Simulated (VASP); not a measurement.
# 1T-PbI2 monolayer and its bilayer, part 2 of 5

Aim: relax 1T-PbI2 monolayer, place its levels against the vacuum, then find how two sheets stack and bind.

VASP 6.6.1, plane waves and PAW; the level of theory is named at each step.

So far. Step 2 (Relaxing the monolayer): The run ended after 10 ionic steps, 0.019 eV below its first step, once forces and stress met EDIFFG = -0.015. Step 3 (A second relaxation): The start already met the threshold, so nothing moved.

## 4. Vacuum level and density of states

Level of this step: PBE with D3(BJ); plane waves and PAW (Pb, I) (VASP).

A static run writes the electrostatic potential without exchange and correlation (LVHAR), which is flat in the vacuum and gives the level to count from. The dipole correction cancels the field that unlike faces would set up across the vacuum.

File INCAR:

```
SYSTEM = PbI2
PREC = Normal
ENCUT = 350
EDIFF = 1E-06
NELM = 120
ISMEAR = 0
SIGMA = 0.03
LREAL = .FALSE.
ALGO = Fast
GGA = PE
IVDW = 12
NBANDS = 15
LORBIT = 11
LWAVE = .FALSE.
LCHARG = .TRUE.
IDIPOL = 3
LDIPOL = .TRUE.
DIPOL = 0.5 0.5 0.5
LVHAR = .TRUE.
LVACPOTAV = .TRUE.
NEDOS = 1500
LELF = .TRUE.
```

File POSCAR:

```
PbI2
1.0
    4.5353167544      0.0000000000      0.0000000000
   -2.2676583772      3.9276995235      0.0000000000
    0.0000000000      0.0000000000     22.0000000000
Pb I
1 2
Direct
    0.0000000000      0.0000000000      0.5000000000
    0.3333333333      0.6666666667      0.4134121225
    0.6666666667      0.3333333333      0.5865878775
```

File KPOINTS:

```
Automatic mesh
0
Gamma
9 9 1
0 0 0
```

File KPOINTS_OPT:

```
Line mode
14
Line-mode
Reciprocal
  0.00000000   0.00000000   0.00000000 GAMMA
  0.50000000   0.00000000   0.00000000 M

  0.50000000   0.00000000   0.00000000 M
  0.33333333   0.33333333   0.00000000 K

  0.33333333   0.33333333   0.00000000 K
  0.00000000   0.00000000   0.00000000 GAMMA
```

PAW data sets: Pb and I (PBE family, release 64).

Started as:

```sh
mpirun -np 4 vasp_std
```

Log:

```text
[banner, memory and clock lines left out]
running    4 mpi-ranks, on    1 nodes
 distrk:  each k-point on    4 cores,    1 groups
 distr:  one band on    1 cores,    4 groups

 POSCAR found type information on POSCAR PbI
 POSCAR found :  2 types and       3 ions
 LDA part: xc-table for (Slater+PW92), standard interpolation
|                                                                             |
|           W    W    AA    RRRRR   N    N  II  N    N   GGGG   !!!           |
|           W    W   A  A   R    R  NN   N  II  NN   N  G    G  !!!           |
|           W    W  A    A  R    R  N N  N  II  N N  N  G       !!!           |
|           W WW W  AAAAAA  RRRRR   N  N N  II  N  N N  G  GGG   !            |
|           WW  WW  A    A  R   R   N   NN  II  N   NN  G    G                |
|           W    W  A    A  R    R  N    N  II  N    N   GGGG   !!!           |
|                                                                             |
|     The number of bands has been changed from the values supplied in        |
|     The orbitals not found in the WAVECAR file will be initialized with     |
|     random numbers, which is usually adequate. For correlated               |
|     calculations, however, you should redo the groundstate calculation.     |
|     I found NBANDS = 15. Now, NBANDS = 16.                                  |
|                                                                             |

 POSCAR, INCAR and KPOINTS ok, starting setup
 FFT: planning ... GRIDC
 FFT: planning ... GRID_SOFT
 FFT: planning ... GRID
 WAVECAR not read
 entering main loop
       N       E                     dE             d eps       ncg     rms          rms(c)
DAV:   1     0.108304675474E+03    0.10830E+03   -0.40441E+03   384   0.549E+02
DAV:   2     0.484943450064E+01   -0.10346E+03   -0.98050E+02   592   0.113E+02
DAV:   3    -0.841014155386E+01   -0.13260E+02   -0.13182E+02   472   0.494E+01
DAV:   4    -0.880321667271E+01   -0.39308E+00   -0.39288E+00   544   0.106E+01
DAV:   5    -0.881081471661E+01   -0.75980E-02   -0.75980E-02   584   0.169E+00    0.806E+00
RMM:   6    -0.861953672450E+01    0.19128E+00   -0.22289E-01   422   0.172E+00    0.520E+00
RMM:   7    -0.863124278723E+01   -0.11706E-01   -0.24382E-01   466   0.184E+00    0.119E+00
RMM:   8    -0.861552272941E+01    0.15720E-01   -0.42270E-02   408   0.871E-01    0.338E-01
RMM:   9    -0.861501817022E+01    0.50456E-03   -0.16214E-03   458   0.250E-01    0.240E-01
RMM:  10    -0.861510217947E+01   -0.84009E-04   -0.39805E-04   494   0.114E-01    0.331E-02
RMM:  11    -0.861512149820E+01   -0.19319E-04   -0.62435E-05   502   0.498E-02    0.359E-02
RMM:  12    -0.861517857290E+01   -0.57075E-04   -0.21581E-05   481   0.275E-02    0.355E-02
RMM:  13    -0.861518153344E+01   -0.29605E-05   -0.98709E-06   476   0.163E-02    0.107E-02
RMM:  14    -0.861519710351E+01   -0.15570E-04   -0.23082E-06   391   0.893E-03    0.586E-03
RMM:  15    -0.861523996187E+01   -0.42858E-04   -0.31441E-06   444   0.749E-03    0.650E-03
RMM:  16    -0.861524160863E+01   -0.16468E-05   -0.38742E-07   363   0.304E-03    0.475E-03
RMM:  17    -0.861525549832E+01   -0.13890E-04   -0.56691E-07   393   0.298E-03    0.911E-04
RMM:  18    -0.861526728522E+01   -0.11787E-04   -0.75700E-07   400   0.270E-03    0.180E-03
RMM:  19    -0.861526772586E+01   -0.44064E-06   -0.35322E-08   248   0.121E-03
|                                                                             |
|           W    W    AA    RRRRR   N    N  II  N    N   GGGG   !!!           |
|           W    W   A  A   R    R  NN   N  II  NN   N  G    G  !!!           |
|           W    W  A    A  R    R  N N  N  II  N N  N  G       !!!           |
|           W WW W  AAAAAA  RRRRR   N  N N  II  N  N N  G  GGG   !            |
|           WW  WW  A    A  R   R   N   NN  II  N   NN  G    G                |
|           W    W  A    A  R    R  N    N  II  N    N   GGGG   !!!           |
|                                                                             |
|     Did not find any points to average over, which means that no vacuum     |
|     field-free region was found. Please increase the size of  your cell     |
|     in the dimension of the dipole correction to obtain accurate            |
|     workfunction values.                                                    |
|                                                                             |

   1 F= -.92713229E+01 E0= -.92713229E+01  d E =-.336329E-12
 Start KPOINTS_OPT (optional k-point list driver)
k-point batch [1-12\42]
       N       E                     dE             ncg
DAV:   1    -0.312959832016E+03   -0.21571E+04      384
DAV:   2    -0.149130721250E+04   -0.11783E+04      600
DAV:   3    -0.165362553413E+04   -0.16232E+03      440
DAV:   4    -0.165790301514E+04   -0.42775E+01      560
DAV:   5    -0.165799126100E+04   -0.88246E-01      536
DAV:   6    -0.165799197414E+04   -0.71314E-03      568
DAV:   7    -0.165799199174E+04   -0.17603E-04      576
DAV:   8    -0.165799199186E+04   -0.11704E-06      416
[...]
k-point batch [37-42\42]
       N       E                     dE             ncg
DAV:   1     0.167552560898E+04   -0.42258E+03      192
DAV:   2     0.107824849081E+04   -0.59728E+03      320
DAV:   3     0.996215571577E+03   -0.82033E+02      240
DAV:   4     0.994101938368E+03   -0.21136E+01      264
DAV:   5     0.994059537720E+03   -0.42401E-01      296
DAV:   6     0.994058698968E+03   -0.83875E-03      264
DAV:   7     0.994058689519E+03   -0.94489E-05      320
DAV:   8     0.994058689429E+03   -0.90228E-07      208
```

Elapsed: 15 s, on 4 MPI ranks of Intel Xeon 6975P-C (Granite Rapids), shared host; peak memory 0.7 GiB; 53 s of CPU time.

From OUTCAR (step 4):

```text
The static configuration has the point symmetry D_3d.

 Found     12 irreducible k-points:

   k-points           NKPTS =     12   k-points in BZ     NKDIM =     12   number of bands    NBANDS=     16

   NELECT =      18.0000    total number of electrons

 E-fermi :  -3.5463

 k-point     1 :       0.0000    0.0000    0.0000
  band No.  band energies     occupation
    ...
      5      -4.4542      2.00000
      6      -4.4542      2.00000
      7      -4.2253      2.00000
      8      -4.2253      2.00000
      9      -4.0605      2.00000
     10      -1.1033      0.00000
     11      -0.1821      0.00000
     12      -0.1821      0.00000
     13       1.9889      0.00000
     14       2.2259      0.00000
    ...

 k-point     2 :       0.1111    0.0000    0.0000
  band No.  band energies     occupation
    ...
      5      -4.8478      2.00000
      6      -4.6131      2.00000
      7      -4.5200      2.00000
      8      -4.2062      2.00000
      9      -3.7654      2.00000
     10      -0.7657      0.00000
     11      -0.2467      0.00000
     12      -0.0708      0.00000
     13       2.2176      0.00000
     14       2.2856      0.00000
    ...

 Edisp (eV)   -0.65606

  Total       0.02921     0.02921     0.00281     0.00000     0.00000     0.00000
  in kB       0.11941     0.11941     0.01148     0.00000     0.00000     0.00000
  external pressure =        0.08 kB  Pullay stress =        0.00 kB

 POSITION                                       TOTAL-FORCE (eV/Angst)
 -----------------------------------------------------------------------------------
      0.00000      0.00000     11.00000         0.000000      0.000000      0.000000
     -0.00000      2.61847      9.09507         0.000000     -0.000000     -0.005374
      2.26766      1.30923     12.90493        -0.000000      0.000000      0.005374
 -----------------------------------------------------------------------------------
    total drift:                                0.000000     -0.000000      0.000000

  FREE ENERGIE OF THE ION-ELECTRON SYSTEM (eV)
  ---------------------------------------------------
  free  energy   TOTEN  =        -9.2713229233 eV

  energy  without entropy=       -9.2713229233  energy(sigma->0) =       -9.27132292

 vacuum level on the upper side and lower side of the slab         2.626         2.626

[... 9 parts as in an earlier step ...]

[... 5 further parts left out ...]
```

Numbers from this step:

| Quantity | Value |
| --- | --- |
| electronic cycles | 19 |
| Fermi energy | -3.546 eV |
| least gap on mesh and path | 2.584 eV |
| least direct gap on mesh and path | 2.930 eV |
| vacuum levels | 2.626, 2.626 eV |
| ionisation potentials of the upper and lower face | 6.313, 6.313 eV |
| electron affinities of the upper and lower face | 3.729, 3.729 eV |

Electronic bands along the path, in eV, zero at the valence-band top; v1 is the highest filled band, c1 the lowest empty one:

| point | v4 | v3 | v2 | v1 | c1 | c2 | c3 | c4 |
| --- | --- | --- | --- | --- | --- | --- | --- | --- |
| Γ | -0.77 | -0.54 | -0.54 | -0.37 | 2.58 | 3.51 | 3.51 | 5.68 |
| 0.46 of the way | -1.24 | -1.00 | -0.56 | -0.10 | 3.12 | 3.85 | 3.92 | 6.09 |
| M | -1.64 | -0.96 | -0.69 | -0.62 | 3.26 | 4.06 | 4.15 | 5.63 |
| 0.46 of the way | -1.91 | -0.94 | -0.93 | -0.32 | 3.64 | 3.89 | 4.25 | 6.07 |
| K | -2.23 | -0.98 | -0.98 | -0.21 | 3.84 | 3.84 | 4.54 | 7.24 |
| 0.46 of the way | -1.39 | -1.01 | -0.78 | -0.07 | 3.58 | 3.71 | 4.11 | 6.38 |
| Γ | -0.77 | -0.54 | -0.54 | -0.37 | 2.58 | 3.51 | 3.51 | 5.68 |

Of the projections kept (Pb, I), the largest for each band there; the rest of the weight can lie on other orbitals:

| point | v4 | v3 | v2 | v1 | c1 | c2 | c3 | c4 |
| --- | --- | --- | --- | --- | --- | --- | --- | --- |
| Γ | I 0.85 | I 0.96 | I 0.96 | I 0.77 | Pb 0.79 | Pb 0.85 | Pb 0.85 | I 0.64 |
| M | I 0.73 | I 0.92 | I 0.96 | I 0.81 | Pb 0.64 | Pb 0.72 | Pb 0.67 | Pb 0.54 |
| K | I 0.69 | I 0.96 | I 0.96 | I 0.80 | Pb 0.63 | Pb 0.63 | Pb 0.69 | I 0.69 |
| Γ | I 0.85 | I 0.96 | I 0.96 | I 0.77 | Pb 0.79 | Pb 0.85 | Pb 0.85 | I 0.64 |

Zero at the Fermi level. The planar average of the electrostatic potential by height:

| height (Å) | planar average of the electrostatic potential (eV) |
| --- | --- |
| 0 | 6.17 |
| 1 | 6.17 |
| 2 | 6.17 |
| 3 | 6.17 |
| 4 | 6.17 |
| 5 | 6.17 |
| 6 | 6.17 |
| 7 | 6.08 |
| 8 | 4.45 |
| 9 | -8.17 |
| 10 | -0.813 |
| 11 | -3.97 |
| 12 | -0.813 |
| 13 | -8.17 |
| 14 | 4.45 |
| 15 | 6.08 |
| 16 | 6.17 |
| 17 | 6.17 |
| 18 | 6.17 |
| 19 | 6.17 |
| 20 | 6.17 |
| 21 | 6.17 |

Density of states in the PAW spheres, an atom over height of the layer and energy from the Fermi level.

Values in states/eV, 22 rows by 3 columns, each cell a mean:
```
0.00 0.00 0.00
0.14 0.07 0.14
0.97 0.48 0.97
1.38 0.19 1.38
1.77 0.30 1.77
0.73 0.39 0.73
0.96 0.67 0.96
0.55 0.46 0.55
0.47 0.44 0.47
0.09 0.09 0.09
0.00 0.00 0.00
0.00 0.00 0.00
0.00 0.00 0.00
0.00 0.00 0.00
0.00 0.00 0.00
0.00 0.00 0.00
0.00 0.00 0.00
0.00 0.00 0.00
0.02 0.13 0.02
0.15 1.70 0.15
0.09 2.03 0.09
0.00 0.00 0.00
```
Columns: height of the layer (Å) from 9.1 to 12.9; rows upwards: energy from the Fermi level (eV) from -7.9 to 0.5.

ELF in the ca plane at fractional y = 0.000, with atoms of Pb within 0.2 Å of it. It is the smooth field of the valence electrons, not physical close to the nuclei.

Ten even steps from '0' (0.00) to '9' (0.98), each cell a mean:
```
00000000000000000000149999996100000000000000
00000000000000000000127999973100000000000000
00000000000000001233223688742233210000000000
00002000000000023566542233223566542100000000
00000000000000135778764110136787754200000000
00000000000000246788875200157888764210000000
00000000000000246788875200146788764210000000
00000000000000134677753111135677653100000000
00000000000000012455432456422455431000000000
00000000000000000111125899852111100000000000
00000000000000000000138999984100000000000000
00000000000000000000159999996100000000000000
```
Columns run along c (16.0 Å, from fractional 0.09 to 0.82 of the cell), rows up along a (4.5 Å). Atoms in or near the plane, at fractional coordinates: Pb at (0.50, 0.00).

Valence density in the ca plane at fractional y = 0.000, with atoms of Pb within 0.2 Å of it. It is the smooth field of the valence electrons, not physical close to the nuclei.

Ten even steps from '0' (0.00 e/Å³) to '9' (0.25 e/Å³), each cell a mean:
```
00000000000000000001248876885210000000000000
00000000000000000011247888874211000000000000
00000000000000000122345677654322100000000000
00000000000000001235544444444554210000000000
00000000000000001368864222246886310000000000
00000000000000002479974211247997420000000000
00000000000000002479974211246997420000000000
00000000000000001356654333345665310000000000
00000000000000000123444555544432100000000000
00000000000000000012246888864221000000000000
00000000000000000001247888884210000000000000
00000000000000000000248866885210000000000000
```
Columns run along c (16.0 Å, from fractional 0.09 to 0.82 of the cell), rows up along a (4.5 Å). Atoms in or near the plane, at fractional coordinates: Pb at (0.50, 0.00).

The map of layer states is cut here 0.5 eV above the Fermi level, so it leaves out the states above that.

The vacuum level lies 6.31 eV above the highest filled level at the upper face; both faces agree, as the slab has next to no dipole.

The program found no field-free point at its default tolerance, but its printed level agrees with the flat part of the planar average.

## 5. The slab in a field, field -0.1

A field across the slab, with the atoms held, gives the electronic response: the dipole changes linearly with the field, and the energy has a linear term from the slab's own dipole and a quadratic one from its polarisability.

File INCAR:

```
SYSTEM = PbI2
PREC = Normal
ENCUT = 350
EDIFF = 1E-06
NELM = 120
ISMEAR = 0
SIGMA = 0.03
LREAL = .FALSE.
ALGO = Fast
GGA = PE
IVDW = 12
NBANDS = 15
LORBIT = 11
LWAVE = .FALSE.
LCHARG = .FALSE.
KPAR = 4
IDIPOL = 3
LDIPOL = .TRUE.
DIPOL = 0.5 0.5 0.5
EFIELD = -0.1
```

POSCAR is that of step 4.

KPOINTS is that of step 4.

Started as:

```sh
mpirun -np 4 vasp_std
```

Log:

```text
[... set-up lines as in an earlier step ...]
 entering main loop
       N       E                     dE             d eps       ncg     rms          rms(c)
DAV:   1     0.111556373618E+03    0.11156E+03   -0.42438E+03   360   0.595E+02
DAV:   2     0.635382747456E+01   -0.10520E+03   -0.10022E+03   612   0.117E+02
DAV:   3    -0.837426047725E+01   -0.14728E+02   -0.14637E+02   402   0.535E+01
DAV:   4    -0.881318288567E+01   -0.43892E+00   -0.43855E+00   529   0.120E+01
DAV:   5    -0.882652987095E+01   -0.13347E-01   -0.13347E-01   546   0.232E+00    0.806E+00
RMM:   6    -0.862359359171E+01    0.20294E+00   -0.23535E-01   414   0.186E+00    0.520E+00
RMM:   7    -0.863444195328E+01   -0.10848E-01   -0.26208E-01   426   0.200E+00    0.122E+00
RMM:   8    -0.861848532134E+01    0.15957E-01   -0.46351E-02   415   0.964E-01    0.348E-01
RMM:   9    -0.861777112144E+01    0.71420E-03   -0.21009E-03   450   0.284E-01    0.253E-01
RMM:  10    -0.861782407673E+01   -0.52955E-04   -0.38759E-04   455   0.120E-01    0.588E-02
RMM:  11    -0.861787732704E+01   -0.53250E-04   -0.86982E-05   477   0.590E-02    0.263E-02
RMM:  12    -0.861793283514E+01   -0.55508E-04   -0.13583E-05   461   0.251E-02    0.124E-02
RMM:  13    -0.861797873746E+01   -0.45902E-04   -0.88187E-06   408   0.161E-02    0.431E-03
RMM:  14    -0.861801464869E+01   -0.35911E-04   -0.34982E-06   376   0.944E-03    0.466E-03
RMM:  15    -0.861805865901E+01   -0.44010E-04   -0.45501E-06   409   0.824E-03    0.409E-03
RMM:  16    -0.861805833556E+01    0.32345E-06   -0.53901E-07   328   0.365E-03
   1 F= -.92741135E+01 E0= -.92741135E+01  d E =-.112320E-20
```

Elapsed: 10 s, on 4 MPI ranks; peak memory 0.99 GiB; 35 s of CPU time.

From OUTCAR (step 5):

```text
   NELECT =      18.0000    total number of electrons

 dipolmoment           0.000000      0.000000     -0.055976 electrons x Angstroem

 E-fermi :  -3.4946

 k-point     1 :       0.0000    0.0000    0.0000
  band No.  band energies     occupation
    ...
      5      -4.4565      2.00000
      6      -4.4565      2.00000
      7      -4.2252      2.00000
      8      -4.2252      2.00000
      9      -4.0609      2.00000
     10      -1.1044      0.00000
     11      -0.1833      0.00000
     12      -0.1833      0.00000
     13       1.8539      0.00000
     14       2.3359      0.00000
    ...

 Edisp (eV)   -0.65606

  Total       0.02747     0.02747    -0.00330     0.00000     0.00000     0.00000
  in kB       0.11231     0.11231    -0.01351     0.00000     0.00000     0.00000
  external pressure =        0.07 kB  Pullay stress =        0.00 kB

 POSITION                                       TOTAL-FORCE (eV/Angst)
 -----------------------------------------------------------------------------------
      0.00000      0.00000     11.00000         0.000000     -0.000000      0.039703
     -0.00000      2.61847      9.09507        -0.000000      0.000000     -0.025587
      2.26766      1.30923     12.90493         0.000000     -0.000000     -0.014117
 -----------------------------------------------------------------------------------
    total drift:                               -0.000000      0.000000     -0.000618

  FREE ENERGIE OF THE ION-ELECTRON SYSTEM (eV)
  ---------------------------------------------------
  free  energy   TOTEN  =        -9.2741135330 eV

  energy  without entropy=       -9.2741135330  energy(sigma->0) =       -9.27411353

 vacuum level on the upper side and lower side of the slab         3.086         1.548

[... 8 parts as in an earlier step ...]

[... 9 further parts left out ...]
```

Numbers from this step:

* electronic cycles: 16
* free energy (TOTEN): -9.274 eV
* Fermi energy: -3.495 eV
* dipole moment: 0, 0, -0.05598 e·Å

VASP counts the dipole in electrons times Å, so a positive number points the physical dipole along −c. A positive EFIELD is likewise a physical field along −c.

Energy at zero smearing: -9.27411 eV.

## 6. The slab in a field, field 0.1

Edit INCAR of step 5 so:

```diff
@@ -19,2 +19,2 @@
 DIPOL = 0.5 0.5 0.5
-EFIELD = -0.1
+EFIELD = 0.1
```

POSCAR is that of step 5.

KPOINTS is that of step 5.

Started as:

```sh
mpirun -np 4 vasp_std
```

Log:

```text
[... set-up lines as in an earlier step ...]
 entering main loop
       N       E                     dE             d eps       ncg     rms          rms(c)
DAV:   1     0.111523498643E+03    0.11152E+03   -0.42445E+03   360   0.595E+02
DAV:   2     0.685838233529E+01   -0.10467E+03   -0.99224E+02   583   0.118E+02
DAV:   3    -0.834769672801E+01   -0.15206E+02   -0.15110E+02   430   0.542E+01
DAV:   4    -0.881458636698E+01   -0.46689E+00   -0.46664E+00   474   0.123E+01
[...]
RMM:  20    -0.861808432180E+01   -0.10381E-05   -0.23585E-08   190   0.128E-03    0.581E-04
RMM:  21    -0.861808556954E+01   -0.12477E-05   -0.39916E-08   214   0.135E-03    0.178E-04
RMM:  22    -0.861808568439E+01   -0.11485E-06   -0.74626E-09   173   0.121E-03
   1 F= -.92741409E+01 E0= -.92741409E+01  d E =-.121212E-18
```

It took 12 s on 4 MPI ranks; peak memory 1 GiB; 39 s of CPU time.

OUTCAR, selected parts (step 6):

```text
 Edisp (eV)   -0.65606

  Total       0.02934     0.02934    -0.00163     0.00000     0.00000     0.00000
  in kB       0.11997     0.11997    -0.00665     0.00000     0.00000     0.00000
  external pressure =        0.08 kB  Pullay stress =        0.00 kB

 POSITION                                       TOTAL-FORCE (eV/Angst)
 -----------------------------------------------------------------------------------
      0.00000      0.00000     11.00000        -0.000000      0.000000     -0.039639
     -0.00000      2.61847      9.09507         0.000000     -0.000000      0.013985
      2.26766      1.30923     12.90493         0.000000      0.000000      0.025654
 -----------------------------------------------------------------------------------
    total drift:                                0.000000     -0.000000      0.000072

  FREE ENERGIE OF THE ION-ELECTRON SYSTEM (eV)
  ---------------------------------------------------
  free  energy   TOTEN  =        -9.2741408818 eV

  energy  without entropy=       -9.2741408818  energy(sigma->0) =       -9.27414088

[... 2 parts as in an earlier step ...]

[... 1 further part left out ...]
[key lines of the parts left out:]
E-fermi :  -3.5050
```

Numbers from this step:

- electronic cycles: 22
- Fermi energy: -3.505 eV
- dipole moment: 0, 0, 0.05634 e·Å
- gap on the k-mesh: 2.583 eV

Energy at zero smearing: -9.27414 eV.

(Part 2 of 5 ends here.)

[Lines on the potential files, build, host, timing and source positions are cut from VASP's logs without a mark.]

[Logs are printed without paths, hosts, clocks, repeated set-up lines and the standing remarks that a program may print on its own settings, such as how far it seeks lower states.]

[Hosts, paths, dates, database ids (printed as entryN), source tags and the programs' standing remarks are cut or masked in the printed files.]

[Runs that stopped without an error message from VASP are left out.]

[In band tables of VASP the shares of atoms and orbitals are scaled to a sum of 1 inside the atoms' spheres.]
